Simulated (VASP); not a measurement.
Here is the system:

```
CELL_PARAMETERS angstrom
      3.66140    -2.11360    -0.06940
      3.66140     2.11360    -0.06940
      2.50714     0.00000     3.40473
ATOMIC_POSITIONS crystal
  Bi 0.24909 0.24909 0.24909
  Bi 0.75091 0.75091 0.75091
```

Level of theory: PBEsol GGA, VASP's PBE PAW potentials (set 64) (plane waves; VASP 6.6.1). Run with 500 eV cut-off, 11×11×11 Γ-centred mesh, first-order Methfessel-Paxton smearing of 0.10 eV, potentials Bi_d.

Energy and stress use the plane-wave basis of the starting cell.

Task: The ions, cell shape and volume at an external pressure of 30.0 GPa are relaxed. Which structure does the run end with?

Result: 
```
CELL_PARAMETERS angstrom
      3.58382    -2.06830    -0.06762
      3.58382     2.06830    -0.06762
      2.45429     0.00000     3.33206
ATOMIC_POSITIONS crystal
  Bi 0.24996 0.24996 0.24996
  Bi 0.75004 0.75004 0.75004
```
Space group Pm-3m (221), at a tolerance of 0.03 Å.

Task: How do energy and volume change from the first to the last step?

Result: The energy (σ→0) changes by +259.7 meV/atom and the volume by -6.3 %, in 7 ionic steps.

The run starts from Bi in the A7 structure, already compressed to about 20 GPa, and relaxes it under an external pressure of 30 GPa, without spin–orbit coupling. It ends in a simple cubic structure, within the tolerance. This is a local relaxation and not a search for the stable phase: real bismuth is body-centred cubic at this pressure. Symmetry was kept, so distortions that lower it aren't found.
